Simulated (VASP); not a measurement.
Input:

```yaml
crystal:
  lattice:
    - [2.02338, -3.50459, 0.00000]
    - [2.02338, 3.50459, 0.00000]
    - [0.00000, 0.00000, 5.48149]
  atoms:
    - { symbol: Te, position: [0.33333, 0.66667, 0.24928] }
    - { symbol: Te, position: [0.66667, 0.33333, 0.75072] }
    - { symbol: Pt, position: [0.00000, 0.00000, 0.00000] }
```

Method: r2SCAN meta-GGA with spin-orbit coupling, VASP's PBE PAW potentials (set 64) (plane waves; VASP). Numerical set-up: 400 eV cut-off, 8×8×5 Γ-centred mesh, Gaussian smearing of 0.050 eV, potentials Te Pt.

### Question
Give the energies of bands 15 to 28 at the high-symmetry points, in eV from the Fermi level.

### Answer

```tsv
band	Γ	M	K	A	L	H
15	-2.82	-3.78	-3.94	-2.67	-3.59	-4.08
16	-2.82	-3.78	-3.94	-2.67	-3.59	-4.08
17	-1.25	-3.47	-2.55	-1.65	-3.17	-3.68
18	-1.25	-3.47	-2.55	-1.65	-3.17	-3.68
19	-0.28	-3.21	-2.16	-1.41	-2.79	-2.83
20	-0.28	-3.21	-2.16	-1.41	-2.79	-2.83
21	1.09	-2.91	-2.02	-0.81	-1.02	-2.69
22	1.09	-2.91	-2.02	-0.81	-1.02	-2.69
23	1.16	0.20	-0.24	1.96	0.62	1.91
24	1.16	0.20	-0.24	1.96	0.62	1.91
25	1.23	2.24	-0.21	2.18	1.35	2.13
26	1.23	2.24	-0.21	2.18	1.35	2.13
27	3.25	3.78	2.77	4.12	3.87	5.67
28	3.25	3.78	2.77	4.12	3.87	5.67
```

It has no gap at this level: it comes out as a metal or semimetal.

The compound is PtTe2 in the 1T layered structure. It was relaxed first, which changed the volume by +6 %.
